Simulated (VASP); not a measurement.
# LaAlH6 (P4/mmm) in VASP: a series of runs, part 2 of 2

VASP 6.6.1. The steps go on from the part before.

**4. Relaxation of cell and atoms, PBEsol**

This run uses another cell than the first one, of 9.64 Å³/atom.

Input file INCAR:

```
SYSTEM = LaAlH6
PREC     = Accurate       ! precision mode
ENCUT    = 500            ! plane-wave cutoff, eV
EDIFF    = 1E-7           ! SCF threshold, eV
ISMEAR   = -1             ! smearing method
SIGMA    = 0.03           ! smearing width, eV
LREAL    = .FALSE.        ! projectors in reciprocal space
LASPH    = .TRUE.         ! aspherical terms in the spheres
NELM     = 200            ! most SCF steps
ALGO     = Normal         ! electronic algorithm
ISIF     = 3              ! what is computed and relaxed
LWAVE    = .FALSE.        ! write WAVECAR
LCHARG   = .FALSE.        ! write CHGCAR
GGA      = PS             ! functional
IBRION   = 2              ! ionic algorithm
NSW      = 100            ! ionic steps
EDIFFG   = -0.01          ! ionic threshold
GGA_COMPAT= .FALSE.      
NELMIN   = 4            
LMAXMIX  = 6              ! l up to which the mixer works
```

Input file KPOINTS:

```
Automatic mesh
0
G
  6 6 4
  0 0 0
```

Input file POSCAR:

```
LaAlH6
1.0
    3.2596389300      0.0000000000      0.0000000000
    0.0000000000      3.2596389300      0.0000000000
    0.0000000000      0.0000000000      7.2573710200
La H Al
1 6 1
Direct
    0.5000000000      0.5000000000      0.5000000000
    0.5000000000      0.5000000000      0.0000000000
    0.0000000000      0.0000000000      0.5000000000
    0.0000000000      0.5000000000      0.2510972600
    0.5000000000      0.0000000000      0.7489027400
    0.5000000000      0.0000000000      0.2510972600
    0.0000000000      0.5000000000      0.7489027400
    0.0000000000      0.0000000000      0.0000000000
```

Launch:

```console
$ cat potpaw_PBE.64/La/POTCAR potpaw_PBE.64/H/POTCAR potpaw_PBE.64/Al/POTCAR > POTCAR
$ mpirun -np 1 vasp_std > vasp.out
```

Run time: 14 min. Hardware: 1 thread of Intel Xeon 8259CL, shared host; peak memory 0.23 GiB.

Results (log left out):

- Free energy: -30.0058 eV
- Relaxed volume: 7.69 Å³/atom
- Relaxed cell: a = 3.439 Å, b = 3.439 Å, c = 5.204 Å, α = 90.00°, β = 90.00°, γ = 90.00°
- Space group after relaxing (to 0.1 Å): P4/mmm (No. 123)
- Energy gained by relaxing: 317.4 meV/atom
- Ionic steps: 15
- Pressure after relaxing: 0.2 GPa
- Largest force after relaxing: 0.007 eV/Å
- Band gap on the k mesh: zero (bands 10 and 11 overlap by 4.26 eV)

Forces on the atoms (eV/Å):
```
La   0.000  0.000  0.000
H    0.000  0.000  0.000
H    0.000  0.000  0.000
H    0.000  0.000 -0.007
H    0.000  0.000  0.007
H    0.000  0.000 -0.007
H    0.000  0.000  0.007
Al   0.000  0.000  0.000
```

The path:
```
step  energy change (eV)  largest force (eV/Å)  pressure (GPa)  volume (Å³)
   1              0.0000                0.2914           -7.57        77.11
   2             -0.3927                0.4530           -5.33        72.10
   3             -0.9541                0.8684            3.50        61.98
   4              0.7894                1.9301           65.22        43.58
   5             -0.9384                1.0562            6.90        59.92
   6             -1.3260                1.0772            7.21        59.10
   7             -2.0595                0.8860            9.10        57.10
   8             -1.3929                0.3285           25.59        51.89
   9             -2.1822                0.7279           12.62        55.47
  10             -2.4885                0.3056            3.08        59.90
  11             -2.5223                0.1136           -0.80        62.33
  12             -2.5225                0.1293           -0.49        62.12
  13             -2.5315                0.0911           -0.30        61.94
  14             -2.5392                0.0113            0.13        61.55
  15             -2.5392                0.0074            0.15        61.53
```

Final structure:
```yaml
crystal:
  lattice:
    - [3.43857, 0.00000, 0.00000]
    - [0.00000, 3.43857, 0.00000]
    - [0.00000, 0.00000, 5.20425]
  atoms:
    - { symbol: La, position: [0.50000, 0.50000, 0.50000] }
    - { symbol: H, position: [0.50000, 0.50000, 0.00000] }
    - { symbol: H, position: [0.00000, 0.00000, 0.50000] }
    - { symbol: H, position: [0.00000, 0.50000, 0.19915] }
    - { symbol: H, position: [0.50000, 0.00000, 0.80085] }
    - { symbol: H, position: [0.50000, 0.00000, 0.19915] }
    - { symbol: H, position: [0.00000, 0.50000, 0.80085] }
    - { symbol: Al, position: [0.00000, 0.00000, 0.00000] }
```

Levels at points of the mesh, in eV from the Fermi level:
```csv
k point,band 7,band 8,band 9,band 10,band 11,band 12,band 13,band 14
"(0.00, 0.00, 0.00)",-4.13,-3.87,-0.55,2.15,2.49,2.66,2.66,3.24
"(0.50, 0.00, 0.00)",-5.25,-2.11,-1.89,-1.42,2.26,2.98,3.38,3.45
"(0.50, 0.50, 0.00)",-5.31,-4.07,-4.07,-4.04,-0.78,0.54,3.27,3.27
"(0.00, 0.00, 0.50)",-2.74,-2.72,-2.60,0.05,1.78,1.78,3.22,3.22
"(0.50, 0.00, 0.50)",-3.98,-3.71,-1.03,0.30,1.26,2.34,2.67,3.10
"(0.50, 0.50, 0.50)",-5.75,-2.95,-2.89,-1.66,-1.66,3.13,3.27,3.27
```

Caveat: the volume moved by over 15 % at a fixed basis, so the end points are rough; the PAW data sets were made with another functional, which shifts forces and pressure a little; spin-orbit coupling is left out, which moves the levels of the heavy elements.

**5. Single point, r2SCAN+rVV10**

This run uses another cell than the first one, of 7.82 Å³/atom.

Input file POSCAR:

```
LaAlH6
1.0
    3.4530725662      0.0000000000      0.0000000000
    0.0000000000      3.4530725662      0.0000000000
    0.0000000000      0.0000000000      5.2493315424
La H Al
1 6 1
Direct
    0.5000000000      0.5000000000      0.5000000000
    0.5000000000      0.5000000000      0.0000000000
    0.0000000000      0.0000000000      0.5000000000
    0.0000000000      0.5000000000      0.1983135602
    0.5000000000      0.0000000000      0.8016864398
    0.5000000000      0.0000000000      0.1983135602
    0.0000000000      0.5000000000      0.8016864398
    0.0000000000      0.0000000000      0.0000000000
```

Input file INCAR.step1:

```
  PREC = Accurate
  ENCUT = 550
  ISMEAR = -1
  SIGMA = 0.03
  LREAL = F
  LASPH = T
  NELM = 200
  NBANDS = 20
  GGA = PE
  ALGO = Normal
  EDIFF = 1E-5
  LWAVE = T
  LCHARG = F
  GGA_COMPAT = F
  LMAXMIX = 6
```

Input file INCAR.step2:

```
  PREC = Accurate
  ENCUT = 550
  EDIFF = 1E-6
  ISMEAR = -1
  SIGMA = 0.03
  LREAL = F
  LASPH = T
  NELM = 200
  ALGO = Normal
  ISIF = 2
  LWAVE = F
  LCHARG = F
  METAGGA = R2SCAN
  LMIXTAU = T
  LUSE_VDW = T
  IVDW_NL = 2
  BPARAM = 11.95
  CPARAM = 0.0093
  NBANDS = 20
  ISTART = 1
  GGA_COMPAT = F
  LMAXMIX = 6
```

Input file KPOINTS:

```
Automatic mesh
0
Gamma
  8 8 6
```

Launch:

```console
$ cat potpaw_PBE.64/La/POTCAR potpaw_PBE.64/H/POTCAR potpaw_PBE.64/Al/POTCAR > POTCAR
$ cp INCAR.step1 INCAR
$ mpirun -np 1 vasp_std > vasp.out
$ cp INCAR.step2 INCAR
$ mpirun -np 1 vasp_std > vasp.out
```

Run time: 9.6 min. Hardware: 1 thread of Intel Xeon 8259CL, shared host; peak memory 0.37 GiB.

It converged, with:

| Item | Value |
| --- | --- |
| Free energy | -57.2615 eV |
| Pressure | 0.1 GPa |
| Largest force | 0.013 eV/Å |
| Band gap on the k mesh | zero (bands 10 and 11 overlap by 4.50 eV) |

Forces on the atoms (eV/Å):
```
La   0.000  0.000  0.000
H    0.000  0.000  0.000
H    0.000  0.000  0.000
H    0.000  0.000 -0.013
H    0.000  0.000  0.013
H    0.000  0.000 -0.013
H    0.000  0.000  0.013
Al   0.000  0.000  0.000
```

Stress tensor (GPa, compression positive):
```
0.05 0.00 0.00
0.00 0.05 0.00
0.00 0.00 0.16
```

Levels at points of the mesh, in eV from the Fermi level:
| k point | band 7 | band 8 | band 9 | band 10 | band 11 | band 12 | band 13 | band 14 |
| --- | --- | --- | --- | --- | --- | --- | --- | --- |
| (0.00, 0.00, 0.00) | -4.58 | -4.09 | -0.79 | 2.11 | 2.65 | 2.96 | 2.96 | 3.45 |
| (0.50, 0.00, 0.00) | -5.51 | -2.40 | -2.26 | -1.36 | 2.57 | 3.21 | 3.65 | 3.66 |
| (0.50, 0.50, 0.00) | -5.66 | -4.32 | -4.32 | -4.15 | -0.65 | 0.72 | 3.51 | 3.51 |
| (0.00, 0.00, 0.50) | -3.05 | -2.82 | -2.81 | 0.05 | 2.10 | 2.10 | 3.44 | 3.44 |
| (0.50, 0.00, 0.50) | -4.20 | -4.10 | -1.30 | 0.22 | 1.53 | 2.62 | 2.96 | 3.35 |
| (0.50, 0.50, 0.50) | -5.98 | -3.15 | -2.75 | -2.02 | -2.02 | 3.52 | 3.52 | 3.53 |

Caveat: the PAW data sets were made with another functional, which shifts forces and pressure a little; spin-orbit coupling is left out, which moves the levels of the heavy elements.

**6. Relaxation of cell and atoms, r2SCAN+rVV10**

Input file POSCAR:

```
LaAlH6
1.0
    3.4443674102      0.0000000000      0.0000000000
    0.0000000000      3.4443674102      0.0000000000
    0.0000000000      0.0000000000      5.2057746865
La H Al
1 6 1
Direct
    0.5000000000      0.5000000000      0.5000000000
    0.5000000000      0.5000000000      0.0000000000
    0.0000000000      0.0000000000      0.5000000000
    0.0000000000      0.5000000000      0.1989239381
    0.5000000000      0.0000000000      0.8010760619
    0.5000000000      0.0000000000      0.1989239381
    0.0000000000      0.5000000000      0.8010760619
    0.0000000000      0.0000000000      0.0000000000
```

Input file INCAR.step1:

```
PREC     = Accurate       # precision mode
ENCUT    = 550            # plane-wave cutoff, eV
ISMEAR   = -1             # smearing method
SIGMA    = 0.03           # smearing width, eV
LREAL    = F              # projectors in reciprocal space
LASPH    = T              # aspherical terms in the spheres
NELM     = 200            # most SCF steps
GGA      = PE             # functional
ALGO     = Normal         # electronic algorithm
EDIFF    = 1E-5           # SCF threshold, eV
LWAVE    = T              # write WAVECAR
LCHARG   = F              # write CHGCAR
GGA_COMPAT= F            
IBRION   = 2              # ionic algorithm
ISIF     = 3              # what is computed and relaxed
EDIFFG   = -0.005         # ionic threshold
NELMIN   = 4            
NSW      = 100            # ionic steps
LMAXMIX  = 6              # l up to which the mixer works
```

Input file INCAR.step2:

```
PREC     = Accurate       # precision mode
ENCUT    = 550            # plane-wave cutoff, eV
EDIFF    = 1E-7           # SCF threshold, eV
ISMEAR   = -1             # smearing method
SIGMA    = 0.03           # smearing width, eV
LREAL    = F              # projectors in reciprocal space
LASPH    = T              # aspherical terms in the spheres
NELM     = 200            # most SCF steps
ALGO     = Normal         # electronic algorithm
ISIF     = 3              # what is computed and relaxed
LWAVE    = F              # write WAVECAR
LCHARG   = F              # write CHGCAR
METAGGA  = R2SCAN         # meta-GGA
LMIXTAU  = T            
LUSE_VDW = T            
IVDW_NL  = 2            
BPARAM   = 11.95        
CPARAM   = 0.0093       
IBRION   = 2              # ionic algorithm
NSW      = 100            # ionic steps
EDIFFG   = -0.01          # ionic threshold
ISTART   = 1            
GGA_COMPAT= F            
NELMIN   = 4            
LMAXMIX  = 6              # l up to which the mixer works
```

Input file KPOINTS:

```
regular mesh
0
Gamma
  6 6 4
```

Potentials or basis: VASP PAW PBE potentials, release 64 (La, H, Al).

Launch:

```console
$ cat potpaw_PBE.64/La/POTCAR potpaw_PBE.64/H/POTCAR potpaw_PBE.64/Al/POTCAR > POTCAR
$ cp INCAR.step1 INCAR
$ mpirun -np 1 vasp_std > vasp.out
$ cp INCAR.step2 INCAR
$ mpirun -np 1 vasp_std > vasp.out
```

It took 28 min on 1 thread of Intel Xeon 8259CL, shared host; peak memory 0.34 GiB.

Results (log left out):

```
Free energy                           : -57.2592 eV
Relaxed volume                        : 7.81 Å³/atom
Relaxed cell                          : a = 3.453 Å, b = 3.453 Å, c = 5.240 Å, α = 90.00°, β = 90.00°, γ = 90.00°
Space group after relaxing (to 0.1 Å) : P4/mmm (No. 123)
Energy gained by relaxing             : 0.4 meV/atom
Ionic steps                           : 6
Pressure after relaxing               : 0.0 GPa
Largest force after relaxing          : 0.007 eV/Å
Band gap on the k mesh                : zero (bands 10 and 11 overlap by 4.15 eV)
```

Forces in eV/Å, atoms in the order of the input:
```
La   0.000  0.000  0.000
H    0.000  0.000  0.000
H    0.000  0.000  0.000
H    0.000  0.000 -0.007
H    0.000  0.000  0.007
H    0.000  0.000 -0.007
H    0.000  0.000  0.007
Al   0.000  0.000  0.000
```

Stress tensor (GPa, compression positive):
```
-0.11  0.00  0.00
 0.00 -0.11  0.00
 0.00  0.00  0.08
```

Step by step:
| step | energy change (eV) | largest force (eV/Å) | pressure (GPa) | volume (Å³) |
| --- | --- | --- | --- | --- |
| 1 | 0.0000 | 0.0203 | 1.11 | 61.76 |
| 2 | -0.0025 | 0.0140 | 0.33 | 62.24 |
| 3 | -0.0029 | 0.0102 | -0.11 | 62.53 |
| 4 | -0.0030 | 0.0105 | -0.05 | 62.50 |
| 5 | -0.0030 | 0.0104 | -0.07 | 62.52 |
| 6 | -0.0031 | 0.0074 | -0.05 | 62.50 |

Final structure:
```
La H Al
1.0
     3.45349    0.00000    0.00000
     0.00000    3.45349    0.00000
     0.00000    0.00000    5.24021
La H Al
1 6 1
Cartesian
  1.7267 1.7267 2.6201
  1.7267 1.7267 0.0000
  3.4535 0.0000 2.6201
  0.0000 1.7267 1.0403
  1.7267 0.0000 4.1999
  1.7267 0.0000 1.0403
  0.0000 1.7267 4.1999
  3.4535 0.0000 0.0000
```

Levels at points of the mesh, in eV from the Fermi level:
| k point | band 6 | band 7 | band 8 | band 9 | band 10 | band 11 | band 12 | band 13 | band 14 | band 15 |
| --- | --- | --- | --- | --- | --- | --- | --- | --- | --- | --- |
| (0.00, 0.00, 0.00) | -5.09 | -4.61 | -4.14 | -0.83 | 2.10 | 2.64 | 2.92 | 2.92 | 3.44 | 3.44 |
| (0.50, 0.00, 0.00) | -7.46 | -5.55 | -2.43 | -2.29 | -1.39 | 2.53 | 3.19 | 3.64 | 3.66 | 3.71 |
| (0.50, 0.50, 0.00) | -5.70 | -5.70 | -4.36 | -4.36 | -4.16 | -0.68 | 0.67 | 3.50 | 3.50 | 3.89 |
| (0.00, 0.00, 0.50) | -7.59 | -3.10 | -2.86 | -2.82 | 0.03 | 2.05 | 2.05 | 3.43 | 3.43 | 3.81 |
| (0.50, 0.00, 0.50) | -7.09 | -4.23 | -4.14 | -1.33 | 0.20 | 1.52 | 2.59 | 2.93 | 3.34 | 3.42 |
| (0.50, 0.50, 0.50) | -6.94 | -6.02 | -3.15 | -2.81 | -2.05 | -2.05 | 3.51 | 3.51 | 3.53 | 3.80 |

Caveat: the PAW data sets were made with another functional, which shifts forces and pressure a little; spin-orbit coupling is left out, which moves the levels of the heavy elements.

**7. Overview**

```tsv
task	level	cell	k mesh	cutoff (eV)	gap on the mesh (eV)	pressure (GPa)	relaxed volume (Å³/atom)	largest force (eV/Å)
single point	PBEsol	a = 3.444, b = 3.444, c = 5.206 Å, 8 atoms, atomic positions A	6 × 6 × 4	500	none	-0.2	-	-
single point	r2SCAN+rVV10	a = 3.453, b = 3.453, c = 5.249 Å, 8 atoms, atomic positions A	6 × 6 × 4	550	none	-0.2	-	-
relaxation of cell and atoms	PBEsol	relaxed from a = 3.260, b = 3.260, c = 7.257 Å, 8 atoms, atomic positions B	6 × 6 × 4	500	none	0.2	7.69	0.01
single point	r2SCAN+rVV10	a = 3.453, b = 3.453, c = 5.249 Å, 8 atoms, atomic positions A	8 × 8 × 6	550	none	0.1	-	0.01
relaxation of cell and atoms	r2SCAN+rVV10	relaxed from a = 3.444, b = 3.444, c = 5.206 Å, 8 atoms, atomic positions A	6 × 6 × 4	550	none	0.0	7.81	0.01
```

Alike in all rows: potentials or basis VASP PAW PBE potentials, release 64 (La, H, Al); no spin polarisation; smearing fermi-dirac 0.03 eV.

Caveats: the PAW data sets were made with another functional, which shifts forces and pressure a little; spin-orbit coupling is left out, which moves the levels of the heavy elements; the volume moved by over 15 % at a fixed basis, so the end points are rough (at least some runs).

Absolute energies hang on the potentials; compare differences alone.
